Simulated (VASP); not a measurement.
VASP runs on Se (space group P3_121) share one base input (PBE GGA, plane waves, VASP's PBE PAW potentials (set 64)) and change the settings named in each case.

### KPOINTS
```
Automatic mesh
0
Gamma
7 7 6
0 0 0
```

### INCAR
```
! general
SYSTEM   =  Se
PREC     =  Accurate
ENCUT    =  300
LREAL    =  .False.
LASPH    =  .True.

! electronic loop
EDIFF    =  1E-6
NELM     =  100
ALGO     =  Normal
LMAXMIX  =  4

! smearing
ISMEAR   =  0
SIGMA    =  0.01

! functional
GGA      =  PE

! ions
ISIF     =  2

! output
LWAVE    =  .False.
LCHARG   =  .False.
```

POSCAR:
```
Se
1
    4.5471650000     0.0000000000     0.0000000000
   -2.2735830000     3.9379610000     0.0000000000
    0.0000000000     0.0000000000     5.0256010000
Se
3
Direct
  0.2178900000   0.0000000000   0.3333330000
  0.0000000000   0.2178900000   0.6666670000
  0.7821100000   0.7821100000   0.0000000000
```

POTCAR, in this order: Se (PBE.64 set). Program: vasp_std.

Problem. The input is changed, and against the base run the pressure drops by 2.14 GPa; the largest force rises by 0.060 eV/Å. Name the change that produced these shifts.
(A) GGA_COMPAT = .FALSE., LNONCOLLINEAR = .TRUE., LSORBIT = .TRUE., MAGMOM = 0.0 0.0 0.0 0.0 0.0 0.0 0.0 0.0 0.0, program vasp_ncl
(B) KPOINTS 2×2×1 Γ-centred mesh
(C) GGA = PS

Solution. C, GGA = PS

The structure comes from a computed database's Se entry; how it stands against other phases isn't given here. The cell was not relaxed at this level, and it may have been scaled.
